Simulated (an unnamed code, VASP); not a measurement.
**GaN in two plane-wave programs**

One calculation is typed for both programs; each brings its own data sets. How far apart do they land? The cell is taken from a series of runs on this material, whose earlier steps may have relaxed, scaled, displaced or heated it; both programs get it as it stands.

Program: the unnamed code. Level of theory: plane waves, with VASP 6.6.1 beside it; LDA. Results are calculated unless marked as measured.

## (1) Set-up

Symmetry: P6_3mc, No. 186, hexagonal system. Conventional cell: a = 3.152 Å, b = 3.152 Å, c = 5.138 Å, α = 90.00°, β = 90.00°, γ = 120.00°. Nearest to N lie 4 Ga at 1.93 Å. Nearest to Ga lie 4 N at 1.93 Å. Farther neighbours and most contacts between anions are not listed.

Structure file:

```
N Ga
1.0
     3.15166    0.00000    0.00000
     0.00000    5.45875    0.00000
     0.00000    0.00000    5.13826
N Ga
4 4
Cartesian
  0.0000 1.8196 1.9382
  1.5758 4.5490 1.9382
  1.5758 0.9098 4.5073
  0.0000 3.6392 4.5073
  0.0000 1.8196 0.0041
  1.5758 4.5490 0.0041
  1.5758 0.9098 2.5732
  0.0000 3.6392 2.5732
```

## (2) the unnamed code: zone-centre phonons, LDA

The unnamed code runs on its PAW soft_1 files.

Second derivatives magnify differences that forces hide, and they need a tight electronic threshold.

Input file input.yaml:

```yaml
crystal:
  lattice:
    - [3.1516610174, 0.0, 0.0]
    - [0.0, 5.4587532182, 0.0]
    - [0.0, 0.0, 5.1382621582]
  atoms:
    - { symbol: "N", position: [0.0, 0.3333313238, 0.3771995881] }
    - { symbol: "N", position: [0.5, 0.8333313238, 0.3771995881] }
    - { symbol: "N", position: [0.5, 0.1666686762, 0.8771995881] }
    - { symbol: "N", position: [1.0, 0.6666686762, 0.8771995881] }
    - { symbol: Ga, position: [0.0, 0.3333332608, 0.0008004119] }
    - { symbol: Ga, position: [0.5, 0.8333332608, 0.0008004119] }
    - { symbol: Ga, position: [0.5, 0.1666667392, 0.5008004119] }
    - { symbol: Ga, position: [1.0, 0.6666667392, 0.5008004119] }
kpoints:
  mp_grid: { grid: [8, 5, 5] }
hamiltonian:
  xc: lda
  pseudopotentials: { kind: paw, paw: { folder: soft_1 }, xc_functional: pbe }
scf:
  occupations: { method: fixed }
output:
  eigenvalues: true
phonons:
  method: dfpt
  dielectric: true
  rigid_motions: translations
```

Command:

```console
$ dft run input.yaml --threads 4 --pin off --max-ram 16384MiB --backend cpu --events-out ev --progress --plain --runs-dir out
```

Numbers of over 12 decimals in the logs are rounded to 6 here.

Output:

```text
Engine: dft, aarch64-unknown-linux-gnu
Pseudopotentials: kind: paw
Pseudopotential: N, paw, valence charge 5, recommended cutoff 420 eV (normal), soft_1/N.paw
Pseudopotential: Ga, paw, valence charge 13, recommended cutoff 420 eV (normal), soft_1/Ga.paw
Functional definition: SPW92
  exchange = slater_x
  correlation = pw_c
Crystal: 8 atoms, lattice volume = 88.399 Å³
Basis set: ecut = 420 eV, 1713 PW (Γ), exchange–correlation on 48×80×72 points (8 copies of the dense FFT grid, shifted against one another)
Bands: 44, of which v1, the nominal top of the filled ones, is band 36 counted from 1 (35 counted from 0)
Symmetry: 8 space group operations
k-points: 101 of 200 (irreducible under 1 space group operation, time reversal used)
Non-local potential: N, projectors of the file, l = 0: 2, l = 1: 2, l = 2: 1
Non-local potential: Ga, projectors of the file, l = 0: 2, l = 1: 2, l = 2: 3, l = 3: 1
PAW form: soft (Blöchl's): semilocal exchange-correlation on the pseudo side does not see the compensation charge
PAW frozen core: N, regenerated for the run's functional, and the local potential with it (the file was generated under x = pbe(κ = 0.804, μ = 0.219515), c = pbe(β = 0.066725))
PAW frozen core: Ga, regenerated for the run's functional, and the local potential with it (the file was generated under x = pbe(κ = 0.804, μ = 0.219515), c = pbe(β = 0.066725))
PAW one-centre angular grid: N, 110 points (default); XC on 64 Gauss nodes
PAW one-centre angular grid: Ga, 590 points (default); XC on 64 Gauss nodes
Initial density: superposition of atomic densities (chi_scale 0.1, normalization cell, long waves kept (reshape's long-wave potential 0.00 eV rms))
Initial wavefunctions: pseudopotential atomic-orbital guess
Functional: x = slater, c = lda
SCF iter   1: F=—  HF=-16331.010543 eV  |F-HF|=—  |Δ(HF+E_count)|=         —  Δρ=1.07e-1  dr2=8.95e0  ethr=3.10e-3  ⟨swp⟩=4.3  Hψ=12877  notcnv=0  defer=517
preconditioner: auto → Resta (q_TF=auto, 2.637 Å⁻¹)  ε∞=4.9  [insulator: Δε(μ)=3.003 eV  Ē_g=17.073 eV  n_scr=34 (ndim 8)  ℏωp=33.5 eV  f_vac=0.000  ε∞_Penn≈4.9]
SCF iter   2: F=—  HF=-16328.715487 eV  |F-HF|=—  |Δ(HF+E_count)|=    2.30e0  Δρ=4.52e-2  dr2=1.00e0  ethr=3.10e-3  ⟨swp⟩=2.2  Hψ=9352  notcnv=0  defer=472
SCF iter   3: F=—  HF=-16328.463997 eV  |F-HF|=—  |Δ(HF+E_count)|=   2.51e-1  Δρ=1.71e-2  dr2=1.95e-1  ethr=1.39e-3  ⟨swp⟩=2.0  Hψ=4314  notcnv=0  defer=602
SCF iter   4: F=—  HF=-16328.399053 eV  |F-HF|=—  |Δ(HF+E_count)|=   6.49e-2  Δρ=2.81e-3  dr2=8.54e-3  ethr=2.70e-4  ⟨swp⟩=3.0  Hψ=7908  notcnv=0  defer=604
SCF iter   5: F=—  HF=-16328.395065 eV  |F-HF|=—  |Δ(HF+E_count)|=   3.99e-3  Δρ=2.47e-3  dr2=2.93e-3  ethr=1.19e-5  ⟨swp⟩=2.1  Hψ=7947  notcnv=0  defer=606
SCF iter   6: F=—  HF=-16328.395601 eV  |F-HF|=—  |Δ(HF+E_count)|=   5.35e-4  Δρ=5.81e-4  dr2=2.24e-4  ethr=4.08e-6  ⟨swp⟩=2.0  Hψ=7317  notcnv=0  defer=606
SCF iter   7: F=—  HF=-16328.395605 eV  |F-HF|=—  |Δ(HF+E_count)|=   4.11e-6  Δρ=8.75e-5  dr2=7.94e-6  ethr=3.12e-7  ⟨swp⟩=2.0  Hψ=6119  notcnv=0  defer=336
SCF iter   8: F=—  HF=-16328.395602 eV  |F-HF|=—  |Δ(HF+E_count)|=   2.67e-6  Δρ=1.18e-5  dr2=9.83e-8  ethr=1.10e-8  ⟨swp⟩=2.0  Hψ=7272  notcnv=0  defer=336
SCF iter   9: F=—  HF=-16328.395598 eV  |F-HF|=—  |Δ(HF+E_count)|=   3.55e-6  Δρ=1.27e-6  dr2=1.45e-9  ethr=1.36e-10  ⟨swp⟩=2.6  Hψ=8056  notcnv=0  defer=336
SCF iter  10: F=-16328.395598 eV  HF=-16328.395598 eV  |F-HF|=1.46e-11  |Δ(HF+E_count)|=  1.24e-10  Δρ=2.49e-7  dr2=4.39e-11  ethr=1.00e-12  ⟨swp⟩=11.9  Hψ=24509  notcnv=0
SCF 1 converged in 10 iterations: F = -16328.395598 eV  dr2 = 4.39e-11
  greatest PAW one-centre occupation: 0.996 electrons in one spin orbital (limit 2), on the Ga atom at site 7 (counted from 0), in its partial waves of l = 2
NSCF: frozen V_eff on 6 k-points
DFPT response loops at Γ: preconditioner auto → Resta (q_TF=auto, 2.637 Å⁻¹)  ε∞=5.3 (no band partly filled); β = 1.00, the filter's whole step (`scf.mixing.beta` (0.50) is not read by the response loops at its default; to damp them type it under 1.00, their step now; it binds the ground state too); Broyden in place of MSR1
── the response to a field inside a basis, on 12×8×8 k-points: an SCF that follows is theirs, and a resumed run solves both again ──
Bands: 37, of which v1, the nominal top of the filled ones, is band 36 counted from 1 (35 counted from 0)
k-points: 96 of 768 (time reversal used)
Initial density: handed on by an earlier stage of this run
Initial wavefunctions: pseudopotential atomic-orbital guess (no wavefunctions were taken with the density)
Eigensolver: Dense (96 Hₖ)
SCF iter   1: F=—  HF=-16328.320524 eV  |F-HF|=—  |Δ(HF+E_count)|=         —  Δρ=4.58e-4  dr2=5.51e-5  ethr=1.00e-1
preconditioner: auto → Resta (q_TF=auto, 2.637 Å⁻¹)  ε∞=6.2  [insulator: Δε(μ)=2.478 eV  Ē_g=14.675 eV  n_scr=34 (ndim 8)  ℏωp=33.5 eV  f_vac=0.006  ε∞_Penn≈6.2]
[...]
WARN: field response: ε∞ stands inside a basis, on 12×8×8 points; the force constants stand on the 8×5×5 k-mesh, whose period is 10.82 times the interband length at k = (0.0000, 0.0000, 0.0000), direct gap 2.134 eV, under 14: take them and everything formed from them as unconverged, and compare with a denser kpoints.mp_grid
SCF converged after 10 iterations
Free energy (F): -16328.395598 eV
Harris-Foulkes:  -16328.395598 eV  (|F-HF|=1.46e-11)
Internal energy: -16328.395598 eV  (E = F + TS)
E sigma→0 (E₀):  -16328.395598 eV
Fermi energy:    9.828204 eV
--- Per-component energies (eV) ---
  E_band       = -18.446024
  E_kinetic    = 967.501512
  E_local      = -5574.339627  (includes V_loc(G=0)·N_el)
  E_nonlocal   = -206.927851
  E_hartree    = 3540.787705
  E_xc         = -487.387536
  E_vxc        = -525.781534  (∫ρ·V_xc dr)
  E_paw        = -8157.851590  (= ΣΔE_a)
  E_vpaw       = -1760.476687  (= ΣTr[D̂ρ^β])
  E_aug_tail   = 0.002603  (compensation charges beyond the density's cutoff)
  E_ewald      = -6417.414915
  E_core_change = 7.234102  (= ΣΔE_core)
  E_smearing   = -0.000000  (= −TS)
  E_closure    = 0.000000  (closes the sum)
  Σ components = -16328.395598   (vs F -16328.395598, Δ=0.00e0)
--- Band table (eV; the first three rows and the last of 101) ---
  k-point 0: bands = [... 32 lower, 8.7769, 9.7752, 9.8282, 9.8282, 11.9626, 14.2042, 14.8341, 15.4905, ... 4 higher]
  k-point 1: bands = [... 32 lower, 8.8426, 8.8427, 9.7198, 9.7199, 12.8124, 14.2823, 14.3492, 14.8888, ... 4 higher]
  k-point 2: bands = [... 32 lower, 9.1059, 9.1060, 9.4413, 9.4413, 13.9046, 13.9560, 14.3551, 14.5917, ... 4 higher]
  k-point 100: bands = [... 32 lower, 7.9138, 7.9138, 8.4665, 8.4665, 14.4432, 14.4432, 15.0800, 15.0800, ... 4 higher]
--- Phonons (Γ-DFPT): 6 representative perturbations + reference, on 101 of 200 k-points (Σ response iterations 23) ---
  k mesh reduced under 1 symmetry operation, with k and −k counted as one. Each operation leaves every solved perturbation unchanged. A smaller set is not considered because the run solves the response to a homogeneous field
  ASR residual: 1.781e-4 → 0.000e0 eV/Å²; symmetrization residual: 5.537e-6 eV/Å²
  ASR residual per site (eV/Å²): 1.78e-4 1.78e-4 1.78e-4 1.78e-4 6.30e-5 6.30e-5 6.30e-5 6.30e-5
  Γ frequencies (cm⁻¹): 0.00 0.00 0.00 136.79 139.86 139.86 184.26 194.79 237.28 306.71 317.93 335.94 538.37 560.37 560.38 569.47 569.49 580.18 592.92 612.58 645.79 679.14 698.07 698.61
  ε∞ (high-frequency dielectric tensor):
        5.618919     0.000000     0.000000
        0.000000     5.619756     0.000000
        0.000000     0.000000     5.793301
  ε⁰ (static dielectric tensor: ions relaxed, cell fixed):
        9.682414    -0.000000    -0.000000
       -0.000000     9.684253     0.000000
       -0.000000     0.000000    10.671169
  ε⁰ − ε∞ (ionic part):
        4.063495    -0.000000    -0.000000
       -0.000000     4.064497     0.000000
       -0.000000     0.000000     4.877869
  softest optical mode at Γ: 136.79 cm⁻¹; the repairs (sum rule, projections) moved no ω² at Γ by more than (2.50 cm⁻¹)²
  Born effective charges Z* (e; rows j = field, columns β = displacement):
    site 0:
        -2.58543    0.00000    0.00000
         0.00000   -2.58572    0.00001
         0.00000   -0.00037   -2.72147
    site 1:
        -2.58543    0.00000    0.00000
         0.00000   -2.58572    0.00001
         0.00000   -0.00037   -2.72147
    site 2:
        -2.58543    0.00000    0.00000
        -0.00000   -2.58572   -0.00001
        -0.00000    0.00037   -2.72147
    site 3:
        -2.58543    0.00000    0.00000
        -0.00000   -2.58572   -0.00001
         0.00000    0.00037   -2.72147
    site 4:
         2.58543    0.00000   -0.00000
        -0.00000    2.58572   -0.00003
        -0.00000    0.00019    2.72147
    site 5:
[...]
site 6:
[...]
site 7:
[...]
Z* charge neutrality: 1.096e-2 e pre-enforcement
  solved inside a basis spanned on kpoints, on 12×8×8 k-points, its susceptibility summed on 16×10×10: ε∞ is read to err by 2.1e-2, Z* by 1.6e-2 e (field_mesh: kpoints solves on kpoints); Z* is corrected for what the basis lacks
  optical modes at Γ without the LO–TO term, one row a degenerate level:
      ω (cm⁻¹)  modes    IR ((D/Å)²/amu)
[...]
optical modes at Γ + LO–TO along q̂ = [1.0000, 0.0000, 0.0000]:
      ω (cm⁻¹)  modes    IR ((D/Å)²/amu)
[...]
optical modes at Γ + LO–TO along q̂ = [0.0000, 1.0000, 0.0000]:
      ω (cm⁻¹)  modes    IR ((D/Å)²/amu)
[...]
optical modes at Γ + LO–TO along q̂ = [0.0000, 0.0000, 1.0000]:
      ω (cm⁻¹)  modes    IR ((D/Å)²/amu)
[...]
580.18      1             0.0000
        592.92      1             0.0000
        612.58      1             0.0000
        645.79      1             0.0000
        679.14      1             0.0000
        698.07      1             0.0000
        698.61      1             0.0000
        730.68      1            58.5988
```

Run time: 3.1 min. Hardware: 4 threads of Arm Neoverse V1, shared host; peak memory 1.9 GiB.

The column dr2 measures how far the density is from self-consistency, as an energy; F and HF (Harris–Foulkes) agree once it is small.

(Continued in part 2 of 3.)

[Lines on the potential files, build, host, timing and source positions are cut from VASP's logs without a mark.]

[Logs are printed without paths, hosts, clocks, repeated set-up lines and the standing remarks that a program may print on its own settings, such as how far it seeks lower states.]

[Hosts, paths, dates, database ids (printed as entryN), source tags and the programs' standing remarks are cut or masked in the printed files.]

[VASP runs that did not converge can be left out without a line of their own.]
